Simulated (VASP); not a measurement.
These are PBE GGA, VASP's PBE PAW potentials (set 64) (plane waves; VASP 6.6.1) values and carry that method's errors.

A VASP calculation is set up with these files.

### INCAR
```
# general
SYSTEM =TiS2
PREC   =Accurate
ENCUT  =480   # plane-wave cut-off (eV)
LREAL  =.FALSE.   # projection in real space or not
LASPH  =.TRUE.

# electronic loop
EDIFF  =1E-6   # SCF stop (eV)
NELM   =100
ALGO   =Normal   # blocked Davidson
LMAXMIX=4

# smearing
ISMEAR =1
SIGMA  =0.1

# functional
GGA    =PE   # PBE

# ions
IBRION =2
NSW    =60   # most ionic steps
ISIF   =3   # ions, shape and volume
EDIFFG =-0.02   # ionic stop

# output
LWAVE  =.FALSE.
LCHARG =.FALSE.
```

KPOINTS:
```
K-points
0
Gamma
9 9 5
0 0 0
```

**POSCAR**
```
TiS2
1
    3.4030998620    -0.0000000000     0.0000000000
   -1.7015499310     2.9471713029    -0.0000000000
    0.0000000000    -0.0000000000     6.0764525508
Ti S
1 2
Direct
  1.0000000000   0.0000000000   1.0000000000
  0.3333330000   0.6666670000   0.2347365099
  0.6666670000   0.3333330000   0.7652634901
```

POTCAR, in this order: Ti_sv S (PBE.64 set). Program: vasp_std.

Energy and stress use the plane-wave basis of the starting cell. Without a dispersion term in the relaxation, distances and binding between the weakly bound layers, chains or molecules are unreliable, and so is what depends on them.

Estimate the energy per atom (σ→0), volume per atom, band gap (on the k-mesh).

```yaml
energy per atom (σ→0): -641.9 kJ/mol of atoms
band gap (on the k-mesh): none (metal, semimetal or under 0.01 eV)
volume_per_atom: 21.10 Å³/atom
```

**OSZICAR**
```
...
DAV:   1    -0.199594350634E+02   -0.13956E-02   -0.44728E-02  1680   0.240E+00    0.317E-01
DAV:   2    -0.199597675562E+02   -0.33249E-03   -0.30749E-02  2072   0.150E+00    0.311E-01
DAV:   3    -0.199581627633E+02    0.16048E-02   -0.11725E-02  2096   0.774E-01    0.773E-02
DAV:   4    -0.199580569488E+02    0.10581E-03   -0.82538E-04  2112   0.242E-01    0.388E-02
DAV:   5    -0.199580629983E+02   -0.60495E-05   -0.49673E-05  1888   0.620E-02    0.170E-02
DAV:   6    -0.199580654567E+02   -0.24584E-05   -0.18353E-05  2552   0.233E-02    0.119E-02
DAV:   7    -0.199580654382E+02    0.18596E-07   -0.38303E-06  1712   0.172E-02
  17 F= -.19958065E+02 E0= -.19957854E+02  d E =-.900978E-03
```

The compound is TiS2 in the 1T layered structure. This run relaxes it. Symmetry was kept, so distortions that lower it aren't found. The start is the result of an earlier pass.
